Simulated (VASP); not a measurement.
# RbMnS3 (Pm-3m) in VASP: a series of runs

RbMnS3 is run at these levels: LDA; tasks: single point, relaxation of cell and atoms.

All numbers are computed with VASP 6.6.1; they aren't measurements. Logs are shortened: lines on timing, memory, paths and dates and some standing lists are left out, and cuts for length are marked.

## (1) The cell of the first run

It takes space group Pm-3m (No. 221, cubic). The conventional cell has a = 4.503 Å, b = 4.503 Å, c = 4.503 Å, α = 90.00°, β = 90.00°, γ = 90.00°. Within 4.2 Å of Rb (site symmetry m-3m) lie 12 S at 3.18 Å and 8 Mn at 3.90 Å. Mn (site symmetry m-3m) has 6 S at 2.25 Å within 3.0 Å. Within 3.0 Å of S (site symmetry 4/mmm) lie 2 Mn at 2.25 Å.

## (2) Single point, LDA

The input, INCAR:

```
SYSTEM = RbMnS3
PREC     = Accurate       ! precision mode
ENCUT    = 520            ! plane-wave cutoff, eV
EDIFF    = 1E-7           ! SCF threshold, eV
ISMEAR   = -1             ! smearing method
SIGMA    = 0.02           ! smearing width, eV
LREAL    = .FALSE.        ! projectors in reciprocal space
LASPH    = .TRUE.         ! aspherical terms in the spheres
NELM     = 80             ! most SCF steps
ALGO     = Normal         ! electronic algorithm
ISIF     = 2              ! what is computed and relaxed
LWAVE    = .FALSE.        ! write WAVECAR
LCHARG   = .TRUE.         ! write CHGCAR
GGA      = CA             ! functional
LELF     = .TRUE.         ! ELF
LVHAR    = .TRUE.       
NBANDS   = 28             ! bands
```

The input, KPOINTS:

```
Automatic mesh
0
G
  4 4 4
  0 0 0
```

The input, POSCAR:

```
RbMnS3
1.0
    4.5026243377      0.0000000000      0.0000000000
    0.0000000000      4.5026243377      0.0000000000
    0.0000000000      0.0000000000      4.5026243377
Rb Mn S
1 1 3
Direct
    0.0000000000      0.0000000000      0.0000000000
    0.5000000000      0.5000000000      0.5000000000
    0.5000000000      0.5000000000      0.0000000000
    0.5000000000      0.0000000000      0.5000000000
    0.0000000000      0.5000000000      0.5000000000
```

Potentials or basis: VASP PAW LDA potentials, release 64 (Rb_sv, Mn_pv, S).

The run is started by

```bash
> cat potpaw_LDA.64/Rb_sv/POTCAR potpaw_LDA.64/Mn_pv/POTCAR potpaw_LDA.64/S/POTCAR > POTCAR
> mpirun -np 1 vasp_std > vasp.out
```

OUTCAR:

```text
SYSTEM = RbMnS3
   PREC = Accurate
   ENCUT = 520
   EDIFF = 1E-7
   ISMEAR = -1
   LREAL = .FALSE.
   LASPH = .TRUE.
   NELM = 80
   ISIF = 2
   GGA = CA

 ion  position               nearest neighbor table
   1  0.000  0.000  0.000-   3 3.18   4 3.18   5 3.18   4 3.18   5 3.18   3 3.18   5 3.18   5 3.18
                             3 3.18   4 3.18   4 3.18   3 3.18   2 3.90   2 3.90   2 3.90   2 3.90
   2  0.500  0.500  0.500-   3 2.25   4 2.25   5 2.25   3 2.25   4 2.25   5 2.25   1 3.90   1 3.90
                             1 3.90   1 3.90   1 3.90   1 3.90   1 3.90   1 3.90
   3  0.500  0.500  0.000-   2 2.25   2 2.25   1 3.18   1 3.18   1 3.18   1 3.18
   4  0.500  0.000  0.500-   2 2.25   2 2.25   1 3.18   1 3.18   1 3.18   1 3.18
   5  0.000  0.500  0.500-   2 2.25   2 2.25   1 3.18   1 3.18   1 3.18   1 3.18

  LATTYP: Found a simple cubic cell.
 ALAT       =     4.5026243377

  Lattice vectors:

 A1 = (   4.5026243377,   0.0000000000,   0.0000000000)
 A2 = (   0.0000000000,   4.5026243377,   0.0000000000)
 A3 = (   0.0000000000,   0.0000000000,   4.5026243377)

Analysis of symmetry for initial positions (statically):
=====================================================================
 Subroutine PRICEL returns:
 Original cell was already a primitive cell.

 Routine SETGRP: Setting up the symmetry group for a
 simple cubic supercell.

 Subroutine GETGRP returns: Found 48 space group operations
 (whereof 48 operations were pure point group operations)
 out of a pool of 48 trial point group operations.

The static configuration has the point symmetry O_h .

Analysis of symmetry for dynamics (positions and initial velocities):
=====================================================================
 Subroutine PRICEL returns:
 Original cell was already a primitive cell.

 Routine SETGRP: Setting up the symmetry group for a
 simple cubic supercell.

 Subroutine GETGRP returns: Found 48 space group operations
 (whereof 48 operations were pure point group operations)
 out of a pool of 48 trial point group operations.

The dynamic configuration has the point symmetry O_h .

 Subroutine INISYM returns: Found 48 space group operations
 (whereof 48 operations are pure point group operations),
 and found     1 'primitive' translations

----------------------------------------------------------------------------------------

                                     Primitive cell

  volume of cell :      91.2845

  direct lattice vectors                    reciprocal lattice vectors
     4.502624338  0.000000000  0.000000000     0.222092701  0.000000000  0.000000000
     0.000000000  4.502624338  0.000000000     0.000000000  0.222092701  0.000000000
     0.000000000  0.000000000  4.502624338     0.000000000  0.000000000  0.222092701

  length of vectors
     4.502624338  4.502624338  4.502624338     0.222092701  0.222092701  0.222092701

  position of ions in fractional coordinates (direct lattice)
     0.000000000  0.000000000  0.000000000
     0.500000000  0.500000000  0.500000000
     0.500000000  0.500000000  0.000000000
     0.500000000  0.000000000  0.500000000
     0.000000000  0.500000000  0.500000000

  ion indices of the primitive-cell ions
   primitive index   ion index
                 1           1
                 2           2
                 3           3
                 4           4
                 5           5

----------------------------------------------------------------------------------------

 KPOINTS: Automatic mesh

Automatic generation of k-mesh.
 Grid dimensions read from file:
 generate k-points for:    4    4    4

 Generating k-lattice:

  Cartesian coordinates                     Fractional coordinates (reciprocal lattice)
     0.055523175  0.000000000  0.000000000     0.250000000  0.000000000  0.000000000
     0.000000000  0.055523175  0.000000000     0.000000000  0.250000000  0.000000000
     0.000000000  0.000000000  0.055523175     0.000000000  0.000000000  0.250000000

  Length of vectors
     0.055523175  0.055523175  0.055523175

  Shift w.r.t. Gamma in fractional coordinates (k-lattice)
     0.000000000  0.000000000  0.000000000

 Subroutine IBZKPT returns following result:
 ===========================================

 Found     10 irreducible k-points:

 Following reciprocal coordinates:
            Coordinates               Weight
  0.000000  0.000000  0.000000      1.000000
  0.250000  0.000000  0.000000      6.000000
  0.500000  0.000000  0.000000      3.000000
  0.250000  0.250000  0.000000     12.000000
  0.500000  0.250000  0.000000     12.000000
  0.500000  0.500000  0.000000      3.000000
  0.250000  0.250000  0.250000      8.000000
  0.500000  0.250000  0.250000     12.000000
  0.500000  0.500000  0.250000      6.000000
  0.500000  0.500000  0.500000      1.000000
   k-points           NKPTS =     10   k-points in BZ     NKDIM =     10   number of bands    NBANDS=     28
   number of dos      NEDOS =    301   number of ions     NIONS =      5
   total plane-waves  NPLWV =  46656
   dimension x,y,z NGX =    36 NGY =   36 NGZ =   36
   dimension x,y,z NGXF=    72 NGYF=   72 NGZF=   72
   ions per type =               1   1   3
   NGX,Y,Z   is equivalent  to a cutoff of  13.29, 13.29, 13.29 a.u.
   NGXF,Y,Z  is equivalent  to a cutoff of  26.58, 26.58, 26.58 a.u.
 SYSTEM =  RbMnS3
   PREC   = accura    normal or accurate (medium, high low for compatibility)
   ISTART =      0    job   : 0-new  1-cont  2-samecut
   ICHARG =      2    charge: 1-file 2-atom 10-const
   ISPIN  =      1    spin polarized calculation?
   LNONCOLLINEAR =      F non collinear calculations
   LSORBIT =      F    spin-orbit coupling
   LASPH  =      T    aspherical Exc in radial PAW
   ENCUT  =  520.0 eV  38.22 Ry    6.18 a.u.   8.37  8.37  8.37*2*pi/ulx,y,z
   NELM   =     80;   NELMIN=  2; NELMDL= -5     # of ELM steps
   EDIFF  = 0.1E-06   stopping-criterion for ELM
   LREAL  =      F    real-space projection
   EDIFFG = 0.1E-05   stopping-criterion for IOM
   NSW    =      0    number of steps for IOM
   IBRION =     -1    ionic relax: 0-MD 1-quasi-New 2-CG
   NFREE  =      0    steps in history (QN), initial steepest desc. (CG)
   ISIF   =      2    stress and relaxation
   ISYM   =      2    0-nonsym 1-usesym 2-fastsym
   POTIM  = 0.5000    time-step for ionic-motion
   TEBEG  =    0.0;   TEEND  =   0.0 temperature during run
   PSTRESS=    0.0 pullay stress
   NELECT =      40.0000    total number of electrons
   NUPDOWN=      -1.0000    fix difference up-down
   EMIN   =  10.00;   EMAX   =-10.00  energy-range for DOS
   EFERMI =   0.00;   METHOD = LEGACY
   ISMEAR =    -1;   SIGMA  =   0.02  broadening in eV -4-tet -1-fermi 0-gaus
   EFERMI_NEDOS =   21; number of points for ismear=-14 and -15
   IALGO  =     38    algorithm
   IMIX   =      4    mixing-type and parameters
     AMIX     =   0.40;   BMIX     =  1.00
     AMIX_MAG =   1.60;   BMIX_MAG =  1.00
  volume/ion in A,a.u.               =      18.26       123.20
  Fermi-wavevector in a.u.,A,eV,Ry     =   1.243452  2.349784 21.036968  1.546174
  Thomas-Fermi vector in A             =   2.377762
   LORBIT       =      0    0 simple, 1 ext, 2 COOP (PROOUT), +10 PAW based schemes
   GGA     = CA    functional components
   LHFCALC =     F    Hartree Fock is set to
   AEXX    =    0.0000 exact exchange contribution
   IVDW    =     0    specifies the selected vdW correction
   LEPSILON=     F    determine dielectric tensor
   LRPA    =     F    only Hartree local field effects (RPA)
 non-spin polarized calculation
  energy-cutoff  :      520.00
  volume of cell :       91.28
 maximum number of plane-waves:      2517
 NGX is ok and might be reduce to    36
   NGX = 17   NGY = 17   NGZ = 17

 number of electron      40.0000014 magnetization

 Free energy of the ion-electron system (eV)
  ---------------------------------------------------
  ext. energy  EPLUGINS =         0.00000000
  ---------------------------------------------------
  free energy    TOTEN  =       -26.82671427 eV

  energy without entropy =      -26.81513548  energy(sigma->0) =      -26.82092487

 E-fermi :   4.7377     XC(G=0): -10.7938

 val. band max:        4.7134218940   @ k =   0.5000   0.2500   0.2500
 cond. band min:       4.7816889848   @ k =   0.5000   0.2500   0.0000
 fundamental gap:      0.0682670908
 Fermi energy:         4.7377419820

 k-point     1 :       0.0000    0.0000    0.0000
  band No.  band energies     occupation
      1     -43.3271      2.00000
      2     -43.3271      2.00000
      3     -43.3271      2.00000
      4     -20.5249      2.00000
      5      -9.2695      2.00000
      6      -6.9888      2.00000
[... 20 lines left out ...]
     27       9.3323      0.00000
     28      10.9178      0.00000

 k-point     2 :       0.2500    0.0000    0.0000
  band No.  band energies     occupation
      1     -43.3277      2.00000
      2     -43.3271      2.00000
      3     -43.3271      2.00000
      4     -20.5171      2.00000
      5      -9.1289      2.00000
      6      -7.3211      2.00000
[... 20 lines left out ...]
     27      10.6513      0.00000
     28      11.1117      0.00000

 k-point     3 :       0.5000    0.0000    0.0000
  band No.  band energies     occupation
      1     -43.3283      2.00000
      2     -43.3270      2.00000
      3     -43.3270      2.00000
      4     -20.5093      2.00000
      5      -8.9717      2.00000
      6      -7.5881      2.00000
[... 20 lines left out ...]
     27      11.8962      0.00000
     28      12.3440      0.00000

 k-point     4 :       0.2500    0.2500    0.0000
  band No.  band energies     occupation
      1     -43.3277      2.00000
      2     -43.3277      2.00000
      3     -43.3270      2.00000
      4     -20.5100      2.00000
      5      -8.9252      2.00000
      6      -7.4562      2.00000
[... 144 lines left out ...]
     27      12.6380      0.00000
     28      12.7280      0.00000

 k-point     9 :       0.5000    0.5000    0.2500
  band No.  band energies     occupation
      1     -43.3283      2.00000
      2     -43.3283      2.00000
      3     -43.3276      2.00000
      4     -20.4910      2.00000
      5      -7.7143      2.00000
      6      -7.6479      2.00000
[... 20 lines left out ...]
     27      12.2181      0.00000
     28      12.2181      0.00000

 k-point    10 :       0.5000    0.5000    0.5000
  band No.  band energies     occupation
      1     -43.3282      2.00000
      2     -43.3282      2.00000
      3     -43.3282      2.00000
      4     -20.4855      2.00000
      5      -7.4494      2.00000
      6      -7.4494      2.00000
[... 20 lines left out ...]
     27      11.1324      0.00000
     28      11.1324      0.00000

------------------------ aborting loop because EDIFF is reached ----------------------------------------

  FORCE on cell =-STRESS in cart. coord.  units (eV):
  Direction    XX          YY          ZZ          XY          YZ          ZX
  --------------------------------------------------------------------------------------
  -------------------------------------------------------------------------------------
  Total        0.0580510      0.0580510      0.0580510     -0.0000000     -0.0000000      0.0000000
  in kB        1.0188802      1.0188802      1.0188802     -0.0000000     -0.0000000      0.0000000
  external PRESSURE =       1.0188802 kB  Pullay stress =       0.0000000 kB

 VOLUME and BASIS-vectors are now :
 -----------------------------------------------------------------------------
  energy-cutoff  :      520.00
  volume of cell :       91.28
      direct lattice vectors                 reciprocal lattice vectors
     4.502624338  0.000000000  0.000000000     0.222092701  0.000000000  0.000000000
     0.000000000  4.502624338  0.000000000     0.000000000  0.222092701  0.000000000
     0.000000000  0.000000000  4.502624338     0.000000000  0.000000000  0.222092701

 POSITION                                       TOTAL-FORCE (eV/Angst)
 -----------------------------------------------------------------------------------
      0.00000      0.00000      0.00000         0.000000      0.000000      0.000000
      2.25131      2.25131      2.25131         0.000000      0.000000      0.000000
      2.25131      2.25131      0.00000         0.000000      0.000000      0.000000
      2.25131      0.00000      2.25131         0.000000      0.000000      0.000000
      0.00000      2.25131      2.25131         0.000000      0.000000      0.000000
 -----------------------------------------------------------------------------------
    total drift:                                0.000000      0.000000      0.000000

  FREE ENERGIE OF THE ION-ELECTRON SYSTEM (eV)
  ---------------------------------------------------
  free  energy   TOTEN  =       -26.8267142709 eV

  energy  without entropy=      -26.8151354771  energy(sigma->0) =      -26.82092487
```

It took 29 s on 1 thread of Intel Xeon Platinum 8375C at 2.90GHz (Ice Lake), shared host; peak memory 0.18 GiB.

What came out:

```yaml
Free_energy: -26.8267 eV
Pressure: 0.1 GPa
Band_gap_on_the_k_mesh: zero (band 20 reaches 5.37 eV, above the bottom of band 21 at 4.29 eV)
```

Caveat: the run has no spin polarisation; semilocal functionals often make such compounds metallic where correlation or magnetic order opens a gap, which also shifts bond lengths. With open d or f shells a metallic result of LDA can be an artefact of self-interaction; +U or a hybrid may open a gap.

(Part 1 of 2 ends here.)
